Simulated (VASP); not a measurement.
# Cr2SiO4 (Fd-3m) in VASP: single point with r2SCAN

Aim: the single point of Cr2SiO4 with r2SCAN.

All numbers are computed with VASP 6.6.1; they aren't measurements. Logs are shortened: lines on timing, memory, paths and dates and some standing lists are left out, and cuts for length are marked.

## 1. The crystal as given

The structure is cubic, space group Fd-3m (No. 227). Conventional cell: a = 8.331 Å, b = 8.331 Å, c = 8.331 Å, α = 90.00°, β = 90.00°, γ = 90.00°. Around Cr (site symmetry -3m) lie 6 O at 2.16 Å. Si (site symmetry -43m) has 4 O at 1.67 Å as nearest neighbours. O (site symmetry 3m) has 1 Si at 1.67 Å as nearest neighbours.

The cell was built by a generator and needn't be a form met in nature.

## 2. Single point, r2SCAN

POSCAR

```
Cr2SiO4
1.0
    0.0000000000      4.1653336800      4.1653336800
    4.1653336800      0.0000000000      4.1653336800
    4.1653336800      4.1653336800      0.0000000000
Cr Si O
4 2 8
Direct
    0.5000000000      0.5000000000      0.5000000000
    0.0000000000      0.5000000000      0.5000000000
    0.5000000000      0.5000000000      0.0000000000
    0.5000000000      0.0000000000      0.5000000000
    0.1250000000      0.1250000000      0.1250000000
    0.8750000000      0.8750000000      0.8750000000
    0.2409000000      0.2409000000      0.2409000000
    0.2227000000      0.7591000000      0.7591000000
    0.2409000000      0.2409000000      0.7773000000
    0.7591000000      0.2227000000      0.7591000000
    0.7773000000      0.2409000000      0.2409000000
    0.7591000000      0.7591000000      0.7591000000
    0.2409000000      0.7773000000      0.2409000000
    0.7591000000      0.7591000000      0.2227000000
```

INCAR.step1

```
SYSTEM = Cr2SiO4
PREC = Accurate ; ENCUT = 520
ISMEAR = -1 ; SIGMA = 0.1
LREAL = .FALSE. ; LASPH = .TRUE.
NELM = 100 ; NBANDS = 65
GGA = PE ; ALGO = Normal
EDIFF = 1E-4 ; LWAVE = .TRUE.
LCHARG = .FALSE.
```

INCAR.step2

```
SYSTEM = Cr2SiO4
PREC = Accurate ; ENCUT = 520
EDIFF = 1E-7 ; ISMEAR = -1
SIGMA = 0.1 ; LREAL = .FALSE.
LASPH = .TRUE. ; NELM = 100
ALGO = Normal ; ISIF = 2
LWAVE = .FALSE. ; LCHARG = .FALSE.
METAGGA = R2SCAN ; LMIXTAU = .TRUE.
NBANDS = 65 ; ISTART = 1
```

KPOINTS

```
Automatic mesh
0
G
  7 7 7
  0 0 0
```

Potentials or basis: VASP PAW PBE potentials, release 64 (Cr_pv, Si, O).

Run with:

```
$ cat potpaw_PBE.64/Cr_pv/POTCAR potpaw_PBE.64/Si/POTCAR potpaw_PBE.64/O/POTCAR > POTCAR
$ cp INCAR.step1 INCAR
$ mpirun -np 1 vasp_std > vasp.out
$ cp INCAR.step2 INCAR
$ mpirun -np 1 vasp_std > vasp.out
```

OUTCAR:

```text
SYSTEM = Cr2SiO4
   PREC = Accurate
   ENCUT = 520
   EDIFF = 1E-7
   ISMEAR = -1
   LREAL = .FALSE.
   LASPH = .TRUE.
   NELM = 100
   ISIF = 2
   METAGGA = R2SCAN
   ISTART = 1

 ion  position               nearest neighbor table
   1  0.500  0.500  0.500-   8 2.16   9 2.16  10 2.16  11 2.16  13 2.16  14 2.16   2 2.95   3 2.95
                             4 2.95   3 2.95   4 2.95   2 2.95
   2  0.000  0.500  0.500-   7 2.16  12 2.16  10 2.16  13 2.16   9 2.16  14 2.16   1 2.95   3 2.95
                             4 2.95   1 2.95   3 2.95   4 2.95
   3  0.500  0.500  0.000-   7 2.16  12 2.16  10 2.16  11 2.16   8 2.16  13 2.16   1 2.95   1 2.95
                             2 2.95   4 2.95   4 2.95   2 2.95
   4  0.500  0.000  0.500-   7 2.16  12 2.16  11 2.16   8 2.16   9 2.16  14 2.16   1 2.95   3 2.95
                             1 2.95   2 2.95   3 2.95   2 2.95
   5  0.125  0.125  0.125-   9 1.67  11 1.67  13 1.67   7 1.67
   6  0.875  0.875  0.875-   8 1.67  10 1.67  14 1.67  12 1.67
   7  0.241  0.241  0.241-   5 1.67   3 2.16   4 2.16   2 2.16
   8  0.223  0.759  0.759-   6 1.67   1 2.16   4 2.16   3 2.16
   9  0.241  0.241  0.777-   5 1.67   1 2.16   4 2.16   2 2.16
  10  0.759  0.223  0.759-   6 1.67   1 2.16   2 2.16   3 2.16
  11  0.777  0.241  0.241-   5 1.67   1 2.16   4 2.16   3 2.16
  12  0.759  0.759  0.759-   6 1.67   3 2.16   4 2.16   2 2.16
  13  0.241  0.777  0.241-   5 1.67   1 2.16   2 2.16   3 2.16
  14  0.759  0.759  0.223-   6 1.67   1 2.16   4 2.16   2 2.16

  LATTYP: Found a face centered cubic cell.
 ALAT       =     8.3306673600

  Lattice vectors:

 A1 = (   0.0000000000,   4.1653336800,   4.1653336800)
 A2 = (   4.1653336800,   0.0000000000,   4.1653336800)
 A3 = (   4.1653336800,   4.1653336800,   0.0000000000)

Analysis of symmetry for initial positions (statically):
=====================================================================
 Subroutine PRICEL returns:
 Original cell was already a primitive cell.

 Routine SETGRP: Setting up the symmetry group for a
 face centered cubic supercell.

 Subroutine GETGRP returns: Found 48 space group operations
 (whereof 12 operations were pure point group operations)
 out of a pool of 48 trial point group operations.

The static configuration has the point symmetry D_3d.
 The point group associated with its full space group is O_h .

Analysis of symmetry for dynamics (positions and initial velocities):
=====================================================================
 Subroutine PRICEL returns:
 Original cell was already a primitive cell.

 Routine SETGRP: Setting up the symmetry group for a
 face centered cubic supercell.

 Subroutine GETGRP returns: Found 48 space group operations
 (whereof 12 operations were pure point group operations)
 out of a pool of 48 trial point group operations.

The dynamic configuration has the point symmetry D_3d.
 The point group associated with its full space group is O_h .

 Subroutine INISYM returns: Found 48 space group operations
 (whereof 12 operations are pure point group operations),
 and found     1 'primitive' translations

----------------------------------------------------------------------------------------

                                     Primitive cell

  volume of cell :     144.5371

  direct lattice vectors                    reciprocal lattice vectors
     0.000000000  4.165333680  4.165333680    -0.120038402  0.120038402  0.120038402
     4.165333680  0.000000000  4.165333680     0.120038402 -0.120038402  0.120038402
     4.165333680  4.165333680  0.000000000     0.120038402  0.120038402 -0.120038402

  length of vectors
     5.890671382  5.890671382  5.890671382     0.207912612  0.207912612  0.207912612

  position of ions in fractional coordinates (direct lattice)
     0.500000000  0.500000000  0.500000000
     0.000000000  0.500000000  0.500000000
     0.500000000  0.500000000  0.000000000
     0.500000000  0.000000000  0.500000000
     0.125000000  0.125000000  0.125000000
     0.875000000  0.875000000  0.875000000
     0.240900000  0.240900000  0.240900000
     0.222700000  0.759100000  0.759100000
     0.240900000  0.240900000  0.777300000
     0.759100000  0.222700000  0.759100000
     0.777300000  0.240900000  0.240900000
     0.759100000  0.759100000  0.759100000
     0.240900000  0.777300000  0.240900000
     0.759100000  0.759100000  0.222700000

  ion indices of the primitive-cell ions
   primitive index   ion index
                 1           1
                 2           2
                 3           3
                 4           4
                 5           5
                 6           6
                 7           7
                 8           8
                 9           9
                10          10
                11          11
                12          12
                13          13
                14          14

----------------------------------------------------------------------------------------

 KPOINTS: Automatic mesh

Automatic generation of k-mesh.
 Grid dimensions read from file:
 generate k-points for:    7    7    7

 Generating k-lattice:

  Cartesian coordinates                     Fractional coordinates (reciprocal lattice)
    -0.017148343  0.017148343  0.017148343     0.142857143  0.000000000  0.000000000
     0.017148343 -0.017148343  0.017148343     0.000000000  0.142857143  0.000000000
     0.017148343  0.017148343 -0.017148343     0.000000000  0.000000000  0.142857143

  Length of vectors
     0.029701802  0.029701802  0.029701802

  Shift w.r.t. Gamma in fractional coordinates (k-lattice)
     0.000000000  0.000000000  0.000000000

 Subroutine IBZKPT returns following result:
 ===========================================

 Found     20 irreducible k-points:

 Following reciprocal coordinates:
            Coordinates               Weight
  0.000000  0.000000  0.000000      1.000000
  0.142857  0.000000  0.000000      8.000000
  0.285714  0.000000  0.000000      8.000000
  0.428571  0.000000  0.000000      8.000000
  0.142857  0.142857  0.000000      6.000000
  0.285714  0.142857  0.000000     24.000000
[... 12 lines left out ...]
 -0.428571  0.428571  0.142857     24.000000
 -0.285714  0.428571  0.142857     24.000000
   k-points           NKPTS =     20   k-points in BZ     NKDIM =     20   number of bands    NBANDS=     65
   number of dos      NEDOS =    301   number of ions     NIONS =     14
   total plane-waves  NPLWV = 110592
   dimension x,y,z NGX =    48 NGY =   48 NGZ =   48
   dimension x,y,z NGXF=    96 NGYF=   96 NGZF=   96
   ions per type =               4   2   8
   NGX,Y,Z   is equivalent  to a cutoff of  13.55, 13.55, 13.55 a.u.
   NGXF,Y,Z  is equivalent  to a cutoff of  27.09, 27.09, 27.09 a.u.
 SYSTEM =  Cr2SiO4
   PREC   = accura    normal or accurate (medium, high low for compatibility)
   ISTART =      1    job   : 0-new  1-cont  2-samecut
   ICHARG =      0    charge: 1-file 2-atom 10-const
   ISPIN  =      1    spin polarized calculation?
   LNONCOLLINEAR =      F non collinear calculations
   LSORBIT =      F    spin-orbit coupling
   LASPH  =      T    aspherical Exc in radial PAW
   ENCUT  =  520.0 eV  38.22 Ry    6.18 a.u.  10.95 10.95 10.95*2*pi/ulx,y,z
   NELM   =    100;   NELMIN=  2; NELMDL=  0     # of ELM steps
   EDIFF  = 0.1E-06   stopping-criterion for ELM
   LREAL  =      F    real-space projection
   EDIFFG = 0.1E-05   stopping-criterion for IOM
   NSW    =      0    number of steps for IOM
   IBRION =     -1    ionic relax: 0-MD 1-quasi-New 2-CG
   NFREE  =      0    steps in history (QN), initial steepest desc. (CG)
   ISIF   =      2    stress and relaxation
   ISYM   =      2    0-nonsym 1-usesym 2-fastsym
   POTIM  = 0.5000    time-step for ionic-motion
   TEBEG  =    0.0;   TEEND  =   0.0 temperature during run
   PSTRESS=    0.0 pullay stress
   NELECT =     104.0000    total number of electrons
   NUPDOWN=      -1.0000    fix difference up-down
   EMIN   =  10.00;   EMAX   =-10.00  energy-range for DOS
   EFERMI =   0.00;   METHOD = LEGACY
   ISMEAR =    -1;   SIGMA  =   0.10  broadening in eV -4-tet -1-fermi 0-gaus
   EFERMI_NEDOS =   21; number of points for ismear=-14 and -15
   IALGO  =     38    algorithm
   IMIX   =      4    mixing-type and parameters
     AMIX     =   0.40;   BMIX     =  1.00
     AMIX_MAG =   1.60;   BMIX_MAG =  1.00
  volume/ion in A,a.u.               =      10.32        69.67
  Fermi-wavevector in a.u.,A,eV,Ry     =   1.466987  2.772203 29.280414  2.152050
  Thomas-Fermi vector in A             =   2.582658
   LORBIT       =      0    0 simple, 1 ext, 2 COOP (PROOUT), +10 PAW based schemes
   METAGGA = R2SCAN    functional components
   LHFCALC =     F    Hartree Fock is set to
   AEXX    =    0.0000 exact exchange contribution
   IVDW    =     0    specifies the selected vdW correction
   LEPSILON=     F    determine dielectric tensor
   LRPA    =     F    only Hartree local field effects (RPA)
 non-spin polarized calculation
  energy-cutoff  :      520.00
  volume of cell :      144.54
 maximum number of plane-waves:      3923
 NGX is ok and might be reduce to    48
   NGX = 21   NGY = 21   NGZ = 21

 number of electron     104.0000013 magnetization

 Free energy of the ion-electron system (eV)
  ---------------------------------------------------
  ext. energy  EPLUGINS =         0.00000000
  ---------------------------------------------------
  free energy    TOTEN  =      -150.57841658 eV

  energy without entropy =     -150.21993692  energy(sigma->0) =     -150.39917675

 E-fermi :   7.9886     XC(G=0): -12.2984

 val. band max:        7.9601726132   @ k =  -0.1429   0.1429   0.0000
 cond. band min:       7.9888419434   @ k =  -0.2857   0.2857   0.0000
 fundamental gap:      0.0286693302
 Fermi energy:         7.9886297676

 k-point     1 :       0.0000    0.0000    0.0000
  band No.  band energies     occupation
      1     -37.2398      2.00000
      2     -37.1537      2.00000
      3     -37.1533      2.00000
      4     -37.1533      2.00000
      5     -37.1166      2.00000
      6     -37.1162      2.00000
[... 56 lines left out ...]
     63      10.0508      0.00000
     64      10.0508      0.00000

 k-point     2 :       0.1429    0.0000    0.0000
  band No.  band energies     occupation
      1     -37.2336      2.00000
      2     -37.1516      2.00000
      3     -37.1505      2.00000
      4     -37.1502      2.00000
      5     -37.1154      2.00000
      6     -37.1150      2.00000
[... 56 lines left out ...]
     63      10.0071      0.00000
     64      10.0078      0.00000

 k-point     3 :       0.2857    0.0000    0.0000
  band No.  band energies     occupation
      1     -37.2189      2.00000
      2     -37.1441      2.00000
      3     -37.1436      2.00000
      4     -37.1433      2.00000
      5     -37.1106      2.00000
      6     -37.1103      2.00000
[... 1128 lines left out ...]
     63       9.8928      0.00000
     64       9.8990      0.00000

 k-point    20 :      -0.2857    0.4286    0.1429
  band No.  band energies     occupation
      1     -37.1749      2.00000
      2     -37.1537      2.00000
      3     -37.1233      2.00000
      4     -37.1220      2.00000
      5     -37.1094      2.00000
      6     -37.1041      2.00000
[... 56 lines left out ...]
     63       9.7209      0.00000
     64       9.8189      0.00000
 [bands above 64 left out]

------------------------ aborting loop because EDIFF is reached ----------------------------------------

  FORCE on cell =-STRESS in cart. coord.  units (eV):
  Direction    XX          YY          ZZ          XY          YZ          ZX
  --------------------------------------------------------------------------------------
  -------------------------------------------------------------------------------------
  Total      -21.2543840    -21.2543840    -21.2543840     -0.0000000     -0.0000000      0.0000000
  in kB     -235.6024026   -235.6024026   -235.6024026     -0.0000000     -0.0000000      0.0000000
  external PRESSURE =    -235.6024026 kB  Pullay stress =       0.0000000 kB

 VOLUME and BASIS-vectors are now :
 -----------------------------------------------------------------------------
  energy-cutoff  :      520.00
  volume of cell :      144.54
      direct lattice vectors                 reciprocal lattice vectors
     0.000000000  4.165333680  4.165333680    -0.120038402  0.120038402  0.120038402
     4.165333680  0.000000000  4.165333680     0.120038402 -0.120038402  0.120038402
     4.165333680  4.165333680  0.000000000     0.120038402  0.120038402 -0.120038402

 POSITION                                       TOTAL-FORCE (eV/Angst)
 -----------------------------------------------------------------------------------
      4.16533      4.16533      4.16533         0.000000      0.000000     -0.000000
      4.16533      2.08267      2.08267         0.000000      0.000000     -0.000000
      2.08267      2.08267      4.16533         0.000000      0.000000     -0.000000
      2.08267      4.16533      2.08267         0.000000      0.000000     -0.000000
      1.04133      1.04133      1.04133         0.000000      0.000000     -0.000000
      7.28933      7.28933      7.28933         0.000000      0.000000     -0.000000
      2.00686      2.00686      2.00686         0.015828      0.015828      0.015828
      6.32381      4.08952      4.08952        -0.015828      0.015828      0.015828
      4.24114      4.24114      2.00686        -0.015828     -0.015828      0.015828
      4.08952      6.32381      4.08952         0.015828     -0.015828      0.015828
      2.00686      4.24114      4.24114         0.015828     -0.015828     -0.015828
      6.32381      6.32381      6.32381        -0.015828     -0.015828     -0.015828
      4.24114      2.00686      4.24114        -0.015828      0.015828     -0.015828
      4.08952      4.08952      6.32381         0.015828      0.015828     -0.015828
 -----------------------------------------------------------------------------------
    total drift:                                0.000000      0.000000      0.000000

  FREE ENERGIE OF THE ION-ELECTRON SYSTEM (eV)
  ---------------------------------------------------
  free  energy   TOTEN  =      -150.5784165774 eV

  energy  without entropy=     -150.2199369219  energy(sigma->0) =     -150.39917675
```

It took 14 min on 1 thread of AMD EPYC 9R45 (Zen 5), shared host; peak memory 0.42 GiB.

Results:

| Property | Result |
| --- | --- |
| Free energy | -150.5784 eV |
| Pressure | -23.6 GPa |
| Largest force | 0.027 eV/Å |
| Band gap on the k mesh | none (metal or under the smearing width) |

Forces in eV/Å, atoms in the order of the input:
```
Cr   0.000  0.000  0.000
Cr   0.000  0.000  0.000
Cr   0.000  0.000  0.000
Cr   0.000  0.000  0.000
Si   0.000  0.000  0.000
Si   0.000  0.000  0.000
O    0.016  0.016  0.016
O   -0.016  0.016  0.016
O   -0.016 -0.016  0.016
O    0.016 -0.016  0.016
O    0.016 -0.016 -0.016
O   -0.016 -0.016 -0.016
O   -0.016  0.016 -0.016
O    0.016  0.016 -0.016
```

Caveat: so large a pressure means that the cell lies far from this level's equilibrium, or that cutoff or potentials fall short; the potentials were made for another functional, which shifts forces and pressure; the run has no spin polarisation; semilocal functionals often make such compounds metallic where correlation or magnetic order opens a gap, which also shifts bond lengths.
